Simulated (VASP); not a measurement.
OSZICAR of a VASP run on MoSi2 (MoSi2 type):

File OSZICAR:
```
       N       E                     dE             d eps       ncg     rms          rms(c)
DAV:   1     0.120752845978E+03    0.12075E+03   -0.11429E+04  7328   0.137E+03
DAV:   2    -0.228299655946E+02   -0.14358E+03   -0.14163E+03  9056   0.339E+02
DAV:   3    -0.255915138298E+02   -0.27615E+01   -0.27153E+01  9469   0.432E+01
DAV:   4    -0.256040115986E+02   -0.12498E-01   -0.12496E-01  8566   0.335E+00
DAV:   5    -0.256041032882E+02   -0.91690E-04   -0.91686E-04  9497   0.272E-01    0.294E+01
DAV:   6    -0.248591682243E+02    0.74494E+00   -0.54817E+00  8671   0.176E+01    0.773E+00
DAV:   7    -0.247602149243E+02    0.98953E-01   -0.64669E-01  8251   0.541E+00    0.591E+00
DAV:   8    -0.247269325309E+02    0.33282E-01   -0.88997E-02  8769   0.256E+00    0.462E-01
DAV:   9    -0.247261631918E+02    0.76934E-03   -0.18827E-03  8979   0.372E-01    0.211E-01
DAV:  10    -0.247260828108E+02    0.80381E-04   -0.44714E-04  8664   0.203E-01    0.612E-02
DAV:  11    -0.247260750065E+02    0.78043E-05   -0.90699E-05  8881   0.782E-02    0.164E-02
DAV:  12    -0.247260744996E+02    0.50690E-06   -0.92219E-06  8506   0.225E-02
   1 F= -.18031920E+02 E0= -.18031919E+02  d E =-.180319E+02
```

Task: Which electronic solver shows in the log?

Result: It is blocked Davidson (ALGO = Normal, or the opening steps of other solvers). The INCAR had ALGO = Normal.

Task: Can the final energy be trusted as converged?

Result: The run converged. It stopped with EDIFF = 1E-6, NELM = 100, NSW = 40 and EDIFFG = -0.02 after 1 ionic step (PBEsol GGA, plane waves, VASP's PBE PAW potentials (set 64)).

The compound is MoSi2 in the MoSi2 type structure. This run relaxes it under an external pressure of 30 GPa (PSTRESS = 300), so the F and E0 on the last line include the pressure–volume term and are enthalpies. The electronic energy is that of the last DAV line.
